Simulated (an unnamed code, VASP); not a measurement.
# Te2Mo in two plane-wave programs, part 2 of 2

One calculation is typed for both programs; each brings its own data sets. How far apart do they land? The structure shown is the end of the unnamed-code relaxation below.

VASP 6.6.1 and the unnamed code.

So far: The starting structure; the unnamed code: relaxation, PBEsol with D3(BJ).

### Step 3. VASP: single point, PBEsol with D3(BJ)

Level of this step: PBEsol with D3(BJ), no spin polarisation; plane waves and PAW (Mo_sv, Te) (VASP).

The same cell, functional and mesh now go to VASP, with its own data sets.

Lines of VASP's logs that name or quote its potential files are left out.

Input file INCAR:

```
SYSTEM = Te2Mo
PREC = Accurate
ENCUT = 400
EDIFF = 1E-06
NELM = 120
ISMEAR = 0
SIGMA = 0.01
LREAL = .FALSE.
ALGO = Normal
GGA = PS
IVDW = 12
NBANDS = 96
LASPH = .TRUE.
LORBIT = 11
LWAVE = .FALSE.
LCHARG = .FALSE.
ISIF = 2
LDIPOL = .TRUE.
IDIPOL = 3
DIPOL = 0.5 0.5 0.27
LVHAR = .TRUE.
GGA_COMPAT = .FALSE.
EFERMI = MIDGAP
NELMDL = -8
KPAR = 4
```

Input file POSCAR:

```
Te2Mo
1.0
    3.4357133308      0.0000000000      0.0000000000
   -1.7178566654      2.9754150246      0.0000000000
    0.0000000000      0.0000000000    100.7999980000
Mo Te
6 12
Direct
    0.3333333334      0.6666666668      0.1049781376
    0.6666666668      0.3333333334      0.1711448279
    0.3333333334      0.6666666668      0.2372750630
    0.6666666668      0.3333333334      0.3033995509
    0.3333333334      0.6666666668      0.3695297860
    0.6666666668      0.3333333334      0.4356964763
    0.6666666668      0.3333333334      0.0869684306
    0.6666666668      0.3333333334      0.1230278232
    0.3333333334      0.6666666668      0.1531398107
    0.3333333334      0.6666666668      0.1891527365
    0.6666666668      0.3333333334      0.2192691918
    0.6666666668      0.3333333334      0.2552812190
    0.3333333334      0.6666666668      0.2853933949
    0.3333333334      0.6666666668      0.3214054221
    0.6666666668      0.3333333334      0.3515218774
    0.6666666668      0.3333333334      0.3875348032
    0.3333333334      0.6666666668      0.4176467907
    0.3333333334      0.6666666668      0.4537061833
```

Input file KPOINTS:

```
Automatic mesh
0
Gamma
9 9 1
0 0 0
```

The projector-augmented-wave data sets are Mo_sv and Te (PBE family, release 64).

Run with:

```
> mpirun -np 4 vasp_std
```

Numbers of over 12 decimals in the logs are rounded to 6 here.

Output:

```text
[banner, memory and clock lines left out]
running    4 mpi-ranks, on    1 nodes
 distrk:  each k-point on    1 cores,    4 groups
 distr:  one band on    1 cores,    1 groups

 POSCAR found type information on POSCAR MoTe
 POSCAR found :  2 types and      18 ions
|                                                                             |
|               ----> ADVICE to this user running VASP <----                  |
|                                                                             |
|     You have a (more or less) 'large supercell' and for larger cells it     |
|     might be more efficient to use real-space projection operators.         |
|     Therefore, try LREAL= Auto in the INCAR file.                           |
|     Mind: For very accurate calculation, you might also keep the            |
|     reciprocal projection scheme (i.e. LREAL=.FALSE.).                      |
|                                                                             |

|                                                                             |
|               ----> ADVICE to this user running VASP <----                  |
|                                                                             |
|     You enforced a specific xc type in the INCAR file but a different       |
|     [... a line on the potential file left out ...]
|     I HOPE YOU KNOW WHAT YOU ARE DOING!                                     |
|                                                                             |

 LDA part: xc-table for (Slater+PW92), standard interpolation
|                                                                             |
|           W    W    AA    RRRRR   N    N  II  N    N   GGGG   !!!           |
|           W    W   A  A   R    R  NN   N  II  NN   N  G    G  !!!           |
|           W    W  A    A  R    R  N N  N  II  N N  N  G       !!!           |
|           W WW W  AAAAAA  RRRRR   N  N N  II  N  N N  G  GGG   !            |
|           WW  WW  A    A  R   R   N   NN  II  N   NN  G    G                |
|           W    W  A    A  R    R  N    N  II  N    N   GGGG   !!!           |
|                                                                             |
|     One of the lattice vectors is very long (>50 A), but AMIN is rather     |
|     large. This can spoil convergence since charge sloshing might occur     |
|     along the long lattice vector. If problems with convergence are         |
|     observed, try to decrease AMIN to a smaller value (e.g. 0.01).          |
|     Note: This warning only applies if the self-consistency cycle is        |
|     used.                                                                   |
|                                                                             |

 POSCAR, INCAR and KPOINTS ok, starting setup
 FFT: planning ... GRIDC
 FFT: planning ... GRID_SOFT
 FFT: planning ... GRID
 WAVECAR not read
 entering main loop
       N       E                     dE             d eps       ncg     rms          rms(c)
DAV:   1     0.111230852068E+04    0.11123E+04   -0.68460E+04  2880   0.107E+03
DAV:   2    -0.265882589182E+02   -0.11389E+04   -0.11073E+04  2880   0.273E+02
DAV:   3    -0.117589893055E+03   -0.91002E+02   -0.88895E+02  2776   0.676E+01
DAV:   4    -0.121885409806E+03   -0.42955E+01   -0.42437E+01  3224   0.135E+01
DAV:   5    -0.122006289343E+03   -0.12088E+00   -0.12032E+00  3224   0.237E+00
DAV:   6    -0.122009740333E+03   -0.34510E-02   -0.34462E-02  3280   0.380E-01
DAV:   7    -0.122009840390E+03   -0.10006E-03   -0.99974E-04  3216   0.662E-02
DAV:   8    -0.122009844959E+03   -0.45687E-05   -0.45660E-05  3016   0.119E-02    0.431E+01
DAV:   9    -0.119065072713E+03    0.29448E+01   -0.17856E+01  2600   0.137E+01    0.163E+01
DAV:  10    -0.119111229805E+03   -0.46157E-01   -0.14820E+01  2632   0.108E+01    0.109E+01
DAV:  11    -0.117760281045E+03    0.13509E+01   -0.41495E+00  2560   0.610E+00    0.660E+00
DAV:  12    -0.117835146264E+03   -0.74865E-01   -0.12734E+00  2856   0.295E+00    0.360E+00
DAV:  13    -0.117751027063E+03    0.84119E-01   -0.27061E-01  2656   0.170E+00    0.118E+00
DAV:  14    -0.117753349605E+03   -0.23225E-02   -0.31996E-02  2872   0.503E-01    0.101E+00
[...]
DAV:  28    -0.117751932633E+03   -0.25844E-04   -0.23407E-06  1856   0.405E-03    0.450E-03
DAV:  29    -0.117751947977E+03   -0.15343E-04   -0.88586E-07  1560   0.249E-03    0.614E-03
DAV:  30    -0.117751955995E+03   -0.80186E-05   -0.23349E-07  1424   0.117E-03    0.590E-03
DAV:  31    -0.117751962211E+03   -0.62158E-05   -0.10052E-07  1456   0.768E-04    0.387E-03
DAV:  32    -0.117751967021E+03   -0.48105E-05   -0.47937E-08  1384   0.757E-04    0.189E-03
DAV:  33    -0.117751969684E+03   -0.26629E-05   -0.16065E-08  1320   0.593E-04    0.849E-04
DAV:  34    -0.117751971182E+03   -0.14974E-05    0.32450E-09  1328   0.355E-04    0.315E-04
DAV:  35    -0.117751971825E+03   -0.64302E-06    0.14914E-08  1264   0.227E-04
   1 F= -.12730657E+03 E0= -.12730657E+03  d E =0.000000E+00
```

Parts of OUTCAR (step 3):

```text
ion  position               nearest neighbor table
   1  0.333  0.667  0.105-   7 2.69   7 2.69   7 2.69   8 2.69   8 2.69   8 2.69
   2  0.667  0.333  0.171-   9 2.69   9 2.69   9 2.69  10 2.69  10 2.69  10 2.69
   3  0.333  0.667  0.237-  11 2.69  11 2.69  11 2.69  12 2.69  12 2.69  12 2.69
   4  0.667  0.333  0.303-  14 2.69  14 2.69  14 2.69  13 2.69  13 2.69  13 2.69
   5  0.333  0.667  0.370-  16 2.69  16 2.69  16 2.69  15 2.69  15 2.69  15 2.69
   6  0.667  0.333  0.436-  18 2.69  18 2.69  18 2.69  17 2.69  17 2.69  17 2.69
   7  0.667  0.333  0.087-   1 2.69   1 2.69   1 2.69   8 3.63
   8  0.667  0.333  0.123-   1 2.69   1 2.69   1 2.69   9 3.63   9 3.63   9 3.63   7 3.63
   9  0.333  0.667  0.153-   2 2.69   2 2.69   2 2.69   8 3.63   8 3.63   8 3.63  10 3.63
  10  0.333  0.667  0.189-   2 2.69   2 2.69   2 2.69  11 3.63  11 3.63  11 3.63   9 3.63
  11  0.667  0.333  0.219-   3 2.69   3 2.69   3 2.69  10 3.63  10 3.63  10 3.63  12 3.63
  12  0.667  0.333  0.255-   3 2.69   3 2.69   3 2.69  13 3.63  13 3.63  13 3.63  11 3.63
  13  0.333  0.667  0.285-   4 2.69   4 2.69   4 2.69  12 3.63  12 3.63  12 3.63  14 3.63
  14  0.333  0.667  0.321-   4 2.69   4 2.69   4 2.69  15 3.63  15 3.63  15 3.63  13 3.63
  15  0.667  0.333  0.352-   5 2.69   5 2.69   5 2.69  14 3.63  14 3.63  14 3.63  16 3.63
  16  0.667  0.333  0.388-   5 2.69   5 2.69   5 2.69  17 3.63  17 3.63  17 3.63  15 3.63
  17  0.333  0.667  0.418-   6 2.69   6 2.69   6 2.69  16 3.63  16 3.63  16 3.63  18 3.63
  18  0.333  0.667  0.454-   6 2.69   6 2.69   6 2.69  17 3.63

  LATTYP: Found a hexagonal cell.
 ALAT       =     3.4357133308
 C/A-ratio  =    29.3388849111

 Subroutine GETGRP returns: Found 12 space group operations
 (whereof  6 operations were pure point group operations)

The static configuration has the point symmetry C_3v.
 The point group associated with its full space group is D_3d.

 Found     12 irreducible k-points:

   k-points           NKPTS =     12   k-points in BZ     NKDIM =     12   number of bands    NBANDS=     96

   dimension x,y,z NGX =    24 NGY =   24 NGZ =  672
   dimension x,y,z NGXF=    48 NGYF=   48 NGZF= 1344

   ENCUT  =  400.0 eV  29.40 Ry    5.42 a.u.   5.60  5.60164.38*2*pi/ulx,y,z

   NELECT =     156.0000    total number of electrons

 k-points in reciprocal lattice and weights: Automatic mesh
   0.00000000  0.00000000  0.00000000       0.012
   0.11111111 -0.00000000  0.00000000       0.074
   0.22222222 -0.00000000  0.00000000       0.074
   0.33333333 -0.00000000  0.00000000       0.074
   0.44444444 -0.00000000  0.00000000       0.074
   0.11111111  0.11111111  0.00000000       0.074
   0.22222222  0.11111111  0.00000000       0.148
   0.33333333  0.11111111  0.00000000       0.148
   0.44444444  0.11111111  0.00000000       0.074
   0.22222222  0.22222222  0.00000000       0.074
   0.33333333  0.22222222  0.00000000       0.148
   0.33333333  0.33333333  0.00000000       0.025

 dipolmoment           0.000000      0.000000      0.000009 electrons x Angstroem

 average (electrostatic) potential at core
       1 -80.3723       2 -80.3722       3 -80.3721       4 -80.3721       5 -80.3721
       6 -80.3723       7 -93.2036       8 -93.2364       9 -93.2505      10 -93.2482
      11 -93.2483      12 -93.2483      13 -93.2483      14 -93.2483      15 -93.2481
      16 -93.2504      17 -93.2363      18 -93.2035

 E-fermi :   1.2807

 k-point     1 :       0.0000    0.0000    0.0000
  band No.  band energies     occupation
    ...
     74       0.9738      2.00000
     75       0.9755      2.00000
     76       0.9779      2.00000
     77       0.9795      2.00000
     78       0.9800      2.00000
     79       3.9287      0.00000
     80       3.9287      0.00000
     81       3.9430      0.00000
     82       3.9430      0.00000
     83       3.9689      0.00000
    ...

 k-point     2 :       0.1111   -0.0000    0.0000
  band No.  band energies     occupation
    ...
     74       0.7442      2.00000
     75       0.7825      2.00000
     76       0.8500      2.00000
     77       0.9408      2.00000
     78       1.0289      2.00000
     79       3.3533      0.00000
     80       3.3546      0.00000
     81       3.3602      0.00000
     82       3.3703      0.00000
     83       3.3809      0.00000
    ...

 k-point     3 :       0.2222   -0.0000    0.0000
  band No.  band energies     occupation
    ...
     74      -0.0016      2.00000
     75       0.0233      2.00000
     76       0.0710      2.00000
     77       0.1480      2.00000
     78       0.2363      2.00000
     79       2.2709      0.00000
     80       2.3250      0.00000
     81       2.4289      0.00000
     82       2.5472      0.00000
     83       2.6517      0.00000
    ...

 Edisp (eV)   -9.55460

  Total      -0.22058    -0.22058     0.08144     0.00000    -0.00000     0.00000
  in kB      -0.34297    -0.34297     0.12663     0.00000    -0.00000     0.00000
  external pressure =       -0.19 kB  Pullay stress =        0.00 kB

  energy-cutoff  :      400.00
  volume of cell :     1030.45
      direct lattice vectors                 reciprocal lattice vectors
     3.435713331  0.000000000  0.000000000     0.291060372  0.168043784  0.000000000
    -1.717856665  2.975415025  0.000000000     0.000000000  0.336087568  0.000000000
     0.000000000  0.000000000100.799998000     0.000000000  0.000000000  0.009920635

 POSITION                                       TOTAL-FORCE (eV/Angst)
 -----------------------------------------------------------------------------------
      0.00000      1.98361     10.58180        -0.000000     -0.000000     -0.000139
      1.71786      0.99181     17.25140        -0.000000     -0.000000     -0.000041
      0.00000      1.98361     23.91733         0.000000     -0.000000     -0.000029
      1.71786      0.99181     30.58267        -0.000000     -0.000000      0.000029
      0.00000      1.98361     37.24860        -0.000000     -0.000000      0.000041
      1.71786      0.99181     43.91820         0.000000      0.000000      0.000139
      1.71786      0.99181      8.76642         0.000000      0.000000     -0.032882
      1.71786      0.99181     12.40120         0.000000      0.000000      0.033076
      0.00000      1.98361     15.43649         0.000000     -0.000000     -0.033360
      0.00000      1.98361     19.06660         0.000000     -0.000000      0.033102
      1.71786      0.99181     22.10233        -0.000000     -0.000000     -0.033100
      1.71786      0.99181     25.73235         0.000000      0.000000      0.033155
      0.00000      1.98361     28.76765        -0.000000     -0.000000     -0.033155
      0.00000      1.98361     32.39767         0.000000      0.000000      0.033100
      1.71786      0.99181     35.43340        -0.000000     -0.000000     -0.033102
      1.71786      0.99181     39.06351        -0.000000     -0.000000      0.033360
      0.00000      1.98361     42.09880        -0.000000     -0.000000     -0.033076
      0.00000      1.98361     45.73358        -0.000000     -0.000000      0.032882
 -----------------------------------------------------------------------------------
    total drift:                               -0.000003     -0.000004      0.000532

  FREE ENERGIE OF THE ION-ELECTRON SYSTEM (eV)
  ---------------------------------------------------
  free  energy   TOTEN  =      -127.3065712836 eV

  energy  without entropy=     -127.3065712836  energy(sigma->0) =     -127.30657128

 vacuum level on the upper side and lower side of the slab         5.563         5.563

 total charge
# of ion       s       p       d       tot
------------------------------------------
    1        2.263   6.159   4.041  12.463
    2        2.264   6.159   4.047  12.469
    3        2.264   6.159   4.047  12.469
    4        2.264   6.159   4.047  12.469
    5        2.264   6.159   4.047  12.469
    6        2.263   6.159   4.041  12.463
    7        1.385   1.994   0.069   3.447
    8        1.389   1.984   0.075   3.447
    9        1.388   1.984   0.075   3.448
   10        1.389   1.984   0.075   3.448
   11        1.389   1.984   0.075   3.448
   12        1.389   1.984   0.075   3.448
   13        1.389   1.984   0.075   3.448
   14        1.389   1.984   0.075   3.448
   15        1.389   1.984   0.075   3.448
   16        1.388   1.984   0.075   3.448
   17        1.389   1.984   0.075   3.447
   18        1.385   1.994   0.069   3.447
--------------------------------------------------
tot         30.238  60.782  25.157 116.177

[... 3 further parts left out ...]
```

The run ends at a pressure of -0.02 GPa, with forces up to 0.033 eV/Å.

### Step 4. Differences

Known differences besides the potentials themselves: fixed occupations in the unnamed code, narrow Gaussian smearing in VASP; the unnamed code cuts the interaction across the vacuum, VASP repeats the sheet with a dipole correction (LDIPOL); the data sets hold 276 valence electrons in the unnamed code (on its PAW soft_1 files) and 156 in VASP; the cutoff is 420 eV in the unnamed code and 400 eV in VASP; the unnamed code makes its cores anew for this functional, VASP keeps those of its PBE data sets. Total energies have different zeros and are not compared.

Both answers:

```tsv
quantity	unnamed code	VASP	difference
gap on the k mesh (eV)	0.521	0.504	+0.018
```

The largest component of a force difference here is 33 meV/Å. A gap on the mesh is an upper bound, since the band edges may lie between its points. Where the cell holds vacuum, a pressure given here is an average over it and none of the material.

### Step 5. What came out

| Quantity | Value |
| --- | --- |
| r.m.s. force difference (single point, PBEsol with D3(BJ)) | 16 meV/Å |

The r.m.s. force difference is 16 meV/Å (single point, PBEsol with D3(BJ)), beyond the 12 meV/Å picked in this series as the mark of a large difference. The data sets hold unlike numbers of valence electrons (276 in the unnamed code and 156 in VASP), so part of the differences may come from the potentials. What causes the difference of the single point, PBEsol with D3(BJ) pair stays open here. How closely two codes agree says nothing of how well the functional describes the real material.

[Lines on the potential files, build, host, timing and source positions are cut from VASP's logs without a mark.]

[Logs are printed without paths, hosts, clocks, repeated set-up lines and the standing remarks that a program may print on its own settings, such as how far it seeks lower states.]

[Hosts, paths, dates, database ids (printed as entryN), source tags and the programs' standing remarks are cut or masked in the printed files.]

[VASP runs that did not converge can be left out without a line of their own.]
